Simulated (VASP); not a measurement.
Output of a VASP run:

File OUTCAR:
```
 ion  position               nearest neighbor table
   1  0.000  0.000  0.000-   6 2.32   7 2.32   8 2.32   5 2.32
   2  0.750  0.250  0.500-   5 2.32   6 2.32   7 2.32   8 2.32
   3  0.250  0.750  0.500-   7 2.33   5 2.33   6 2.33   8 2.33
   4  0.500  0.500  0.000-   6 2.40   7 2.40   8 2.40   5 2.40
   5  0.629  0.628  0.513-   2 2.32   1 2.32   3 2.33   4 2.40
   6  0.115  0.116  0.487-   2 2.32   1 2.32   3 2.33   4 2.40
   7  0.372  0.885  0.001-   2 2.32   1 2.32   3 2.33   4 2.40
   8  0.884  0.371  0.999-   2 2.32   1 2.32   3 2.33   4 2.40
  LATTYP: Found a body centered tetragonal cell.
 ALAT       =     5.4023080000
 C/A-ratio  =     2.0031327351
 Subroutine PRICEL returns:
 Original cell was already a primitive cell.
 Subroutine GETGRP returns: Found  4 space group operations
The static configuration has the point symmetry S_4 .
The dynamic configuration has the point symmetry S_4 .
 Subroutine INISYM returns: Found  4 space group operations
 Subroutine IBZKPT returns following result:
 Found     14 irreducible k-points:

 Following reciprocal coordinates:
            Coordinates               Weight
  0.000000  0.000000  0.000000      1.000000
  0.250000  0.000000 -0.000000      8.000000
  0.500000  0.000000 -0.000000      4.000000
  0.250000  0.250000 -0.000000      8.000000
  0.500000  0.250000 -0.000000      8.000000
  0.500000 -0.250000 -0.250000      8.000000
 -0.250000  0.250000  0.000000      4.000000
  0.500000  0.500000 -0.000000      2.000000
  0.250000  0.250000  0.250000      2.000000
 -0.250000  0.250000  0.250000      4.000000
  0.500000  0.500000  0.250000      4.000000
 -0.250000  0.500000  0.250000      8.000000
 -0.250000 -0.250000  0.250000      2.000000
  0.500000  0.500000  0.500000      1.000000
   k-points           NKPTS =     14   k-points in BZ     NKDIM =     14   number of bands    NBANDS=     43
   number of dos      NEDOS =    301   number of ions     NIONS =      8
   total plane-waves  NPLWV =  64000
   dimension x,y,z NGX =    40 NGY =   40 NGZ =   40
   dimension x,y,z NGXF=    80 NGYF=   80 NGZF=   80
   ions per type =               2   1   1   4
   PREC   = accura    normal or accurate (medium, high low for compatibility)
   ISTART =      0    job   : 0-new  1-cont  2-samecut
   ICHARG =      2    charge: 1-file 2-atom 10-const
   ISPIN  =      1    spin polarized calculation?
   LNONCOLLINEAR =      F non collinear calculations
   LSORBIT =      F    spin-orbit coupling
   INIWAV =      1    electr: 0-lowe 1-rand  2-diag
   ENCUT  =  300.0 eV  22.05 Ry    4.70 a.u.   9.35  9.35  9.35*2*pi/ulx,y,z
   NELM   =    100;   NELMIN=  2; NELMDL= -5     # of ELM steps
   EDIFF  = 0.1E-05   stopping-criterion for ELM
   LREAL  =      F    real-space projection
   NLSPLINE    = F    spline interpolate recip. space projectors
   LMAXMIX     =    4 max onsite mixed and CHGCAR
   VOSKOWN=      0    Vosko Wilk Nusair interpolation
   EDIFFG = 0.1E-04   stopping-criterion for IOM
   NSW    =      0    number of steps for IOM
   NBLOCK =      1;   KBLOCK =      1    inner block; outer block
   IBRION =     -1    ionic relax: 0-MD 1-quasi-New 2-CG
   NFREE  =      0    steps in history (QN), initial steepest desc. (CG)
   ISIF   =      2    stress and relaxation
   ISYM   =      2    0-nonsym 1-usesym 2-fastsym
   TEIN   =    0.0    initial temperature
   TEBEG  =    0.0;   TEEND  =   0.0 temperature during run
   SMASS  =  -3.00    Nose mass-parameter (am)
   PSTRESS=    0.0 pullay stress
   NELECT =      72.0000    total number of electrons
   EFERMI =   0.00;   METHOD = LEGACY
   ISMEAR =    -1;   SIGMA  =   0.10  broadening in eV -4-tet -1-fermi 0-gaus
   IALGO  =     38    algorithm
   LDIAG  =      T    sub-space diagonalisation (order eigenvalues)
   IMIX   =      4    mixing-type and parameters
     AMIX     =   0.40;   BMIX     =  1.00
     AMIX_MAG =   1.60;   BMIX_MAG =  1.00
     AMIN     =   0.10
   GGA     = CA    functional components
   VOSKOWN =     0    Vosko Wilk Nusair interpolation
   LHFCALC =     F    Hartree Fock is set to
...
```

### OSZICAR
```
       N       E                     dE             d eps       ncg     rms          rms(c)
DAV:   1     0.581563393531E+03    0.58156E+03   -0.23649E+04  1352   0.182E+03
DAV:   2     0.617623385810E+02   -0.51980E+03   -0.50431E+03  1204   0.507E+02
DAV:   3    -0.347902699921E+02   -0.96553E+02   -0.94805E+02  1606   0.180E+02
DAV:   4    -0.410338238895E+02   -0.62436E+01   -0.61677E+01  1589   0.503E+01
DAV:   5    -0.413241859126E+02   -0.29036E+00   -0.28999E+00  1840   0.111E+01    0.187E+01
DAV:   6    -0.426400558777E+02   -0.13159E+01   -0.60320E+01  1792   0.123E+02    0.144E+01
DAV:   7    -0.385127195749E+02    0.41273E+01   -0.14926E+01  1552   0.992E+01    0.820E+00
DAV:   8    -0.388241493033E+02   -0.31143E+00   -0.86192E+00  1936   0.415E+01    0.525E+00
DAV:   9    -0.386392311290E+02    0.18492E+00   -0.29968E+00  1741   0.288E+01    0.163E+00
DAV:  10    -0.385997085280E+02    0.39523E-01   -0.26037E-01  1752   0.104E+01    0.433E-01
DAV:  11    -0.386026617719E+02   -0.29532E-02   -0.40977E-02  1904   0.261E+00    0.413E-01
DAV:  12    -0.386025064960E+02    0.15528E-03   -0.35514E-03  1880   0.128E+00    0.182E-01
DAV:  13    -0.386025736665E+02   -0.67170E-04   -0.95940E-04  1784   0.368E-01    0.122E-01
DAV:  14    -0.386023115232E+02    0.26214E-03   -0.90103E-04  1744   0.566E-01    0.376E-02
DAV:  15    -0.386023198271E+02   -0.83039E-05   -0.23207E-04  1848   0.110E-01    0.163E-02
DAV:  16    -0.386023180888E+02    0.17383E-05   -0.25014E-05  1736   0.795E-02    0.829E-03
DAV:  17    -0.386023180246E+02    0.64163E-07   -0.26108E-06   944   0.203E-02
   1 F= -.38602318E+02 E0= -.38588938E+02  d E =-.267608E-01
```

OUTCAR:
```
------------------------ aborting loop because EDIFF is reached ----------------------------------------
  FORCE on cell =-STRESS in cart. coord.  units (eV):
  Direction    XX          YY          ZZ          XY          YZ          ZX
  --------------------------------------------------------------------------------------
  Total       -8.4355488     -8.4355488     -8.8026637     -0.0000000      0.0000000     -0.0000000
  in kB      -85.5866780    -85.5866780    -89.3114086     -0.0000002      0.0000000     -0.0000000
  external PRESSURE =     -86.8282549 kB  Pullay stress =       0.0000000 kB
  volume of cell :      157.91
      direct lattice vectors                 reciprocal lattice vectors
    -2.701154000  2.701154000  5.410770000     0.000000000  0.185106069  0.092408289
     2.701154000 -2.701154000  5.410770000     0.185106069  0.000000000  0.092408289
     2.701154000  2.701154000 -5.410770000     0.185106069  0.185106069  0.000000000
  FREE ENERGIE OF THE ION-ELECTRON SYSTEM (eV)
  ---------------------------------------------------
  free  energy   TOTEN  =       -38.6023180246 eV

  energy  without entropy=      -38.5755572536  energy(sigma->0) =      -38.58893764
```
(Selected blocks of OUTCAR.)

**POSCAR**
```
ZnCu2GeS4
1
   -2.7011540000     2.7011540000     5.4107700000
    2.7011540000    -2.7011540000     5.4107700000
    2.7011540000     2.7011540000    -5.4107700000
Cu Zn Ge S
2 1 1 4
Direct
  0.0000000000   0.0000000000   0.0000000000
  0.7500000000   0.2500000000   0.5000000000
  0.2500000000   0.7500000000   0.5000000000
  0.5000000000   0.5000000000   0.0000000000
  0.6290000000   0.6280000000   0.5130000000
  0.1150000000   0.1160000000   0.4870000000
  0.3720000000   0.8850000000   0.0010000000
  0.8840000000   0.3710000000   0.9990000000
```

Problem. Write an INCAR and KPOINTS that could have produced this output.

Solution. One answer among several that fit: the input of the run itself, LDA (Ceperley-Alder, Perdew-Zunger), plane waves, VASP's LDA PAW potentials (set 64).

File KPOINTS:
```
Automatic mesh
0
G
 4 4 4
```

### INCAR
```
ALGO  =  Normal
EDIFF  =  1E-6
ENCUT  =  300
ISIF  =  2
ISMEAR  =  -1
LASPH  =  .TRUE.
LCHARG  =  .FALSE.
LMAXMIX  =  4
LREAL  =  .FALSE.
LWAVE  =  .FALSE.
NELM  =  100
PREC  =  Accurate
SIGMA  =  0.1
SYSTEM  =  ZnCu2GeS4
```

POTCAR, in this order: Cu Zn Ge_d S (LDA.64 set). Program: vasp_std.

At this cut-off the stress carries a Pulay error, which pulls relaxed volumes low.

The structure was generated: ZnCu2GeS4 was put into an ordered model structure, which need not be its known phase. The cell was not relaxed at this level. The k-mesh is coarse (spacing up to 0.41 per Å, 2π included), so the numbers may not be converged in it. The run is one of a series of settings (GGA removed, POTCAR Cu Zn Ge_d S (LDA.64 set) against the base run), some of them coarse on purpose.
